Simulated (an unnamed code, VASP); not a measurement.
PdAu3: VASP beside the unnamed code

File INCAR:

```
SYSTEM = PdAu3
ALGO     = Normal         ! electronic algorithm
EDIFF    = 1E-6           ! SCF threshold, eV
EDIFFG   = -0.01          ! ionic threshold
ENCUT    = 600            ! plane-wave cutoff, eV
IBRION   = 2              ! ionic algorithm
ISIF     = 3              ! what is computed and relaxed
ISMEAR   = -5             ! smearing method
LASPH    = .True.         ! aspherical terms in the spheres
LCHARG   = .False.        ! write CHGCAR
LREAL    = .False.        ! projectors in reciprocal space
LWAVE    = .False.        ! write WAVECAR
NELM     = 100            ! most SCF steps
NSW      = 60             ! ionic steps
PREC     = Accurate       ! precision mode
SIGMA    = 0.1            ! smearing width, eV
```

KPOINTS

```
k-points
0
Gamma
  5 5 5
  0 0 0
```

POSCAR

```
PdAu3
1.0
    4.0032500300      0.0000000000      0.0000000000
    0.0000000000      4.0032500300      0.0000000000
    0.0000000000      0.0000000000      4.0032500300
Pd Au
1 3
Direct
    0.0000000000      0.0000000000      0.0000000000
    0.0000000000      0.5000000000      0.5000000000
    0.5000000000      0.0000000000      0.5000000000
    0.5000000000      0.5000000000      0.0000000000
```

Input for the unnamed code:

```yaml
crystal:
  lattice:
    - [4.00325003, 0.0, 0.0]
    - [0.0, 4.00325003, 0.0]
    - [0.0, 0.0, 4.00325003]
  atoms:
    - { symbol: Pd, position: [0.0, 0.0, 0.0] }
    - { symbol: Au, position: [0.0, 0.5, 0.5] }
    - { symbol: Au, position: [0.5, 0.0, 0.5] }
    - { symbol: Au, position: [0.5, 0.5, 0.0] }
  symmetry: { tolerance: 0.0003 }
kpoints:
  mp_grid: { grid: [5, 5, 5], shift: [0, 0, 0] }
magnetization:
  spin_polarized: false
scf:
  occupations: { method: tetrahedron_uncorrected }
  mixing: { preconditioner: kerker }
hamiltonian:
  pseudopotentials: { kind: paw }
  xc: lda
basis:
  ecutwfc: 420
output:
  forces: true
  stress: true
  eigenvalues: true
relax:
  max_steps: 40
  cell: {}
```

The cell was built by a generator and needn't be a form met in nature.

Alike in both runs: task relaxation of cell and atoms; functional LDA; k mesh 5 × 5 × 5; no spin polarisation.

```csv
,VASP,unnamed code
version,VASP 6.6.1,unnamed code
potentials or method,"VASP PAW LDA potentials, release 64 (Pd, Au)",PAW plane waves
plane-wave cutoff (eV),600,420
occupations,tetrahedron,tetrahedron-uncorrected
valence electrons in the cell,43,75
```

|  | VASP | unnamed code | unnamed code less VASP |
| --- | --- | --- | --- |
| gap on the k mesh at the Fermi level, each at its own relaxed structure (eV) | none | none | - |
| relaxed volume (Å³/atom) | 15.94 | 15.95 | +0.009 |
| relaxed cell length with the largest relative difference (Å) | 3.995 | 3.996 | +0.0008 |

A gap of «none» marks a metal or a gap that the smearing closes. The two sets of potentials don't hold the same shells in valence. The unnamed code warned: «band_table_not_solved_further».

Caveats: tetrahedron occupations give inexact forces and stress in metals. The runs have no spin-orbit coupling, so splittings on Au are missing.

How long it took:

- unnamed code: 6.8 s of wall time on 1 thread of an Arm Neoverse V1, started by `dft run input.yaml --threads 1 --pin off --max-ram 2560MiB --backend cpu --events-out ev --progress --plain --runs-dir out`.

Each time is that of a single run on a shared host, so it is rough. The unnamed code's time covers its whole relaxation, of 4 steps. The unnamed code was a development build.
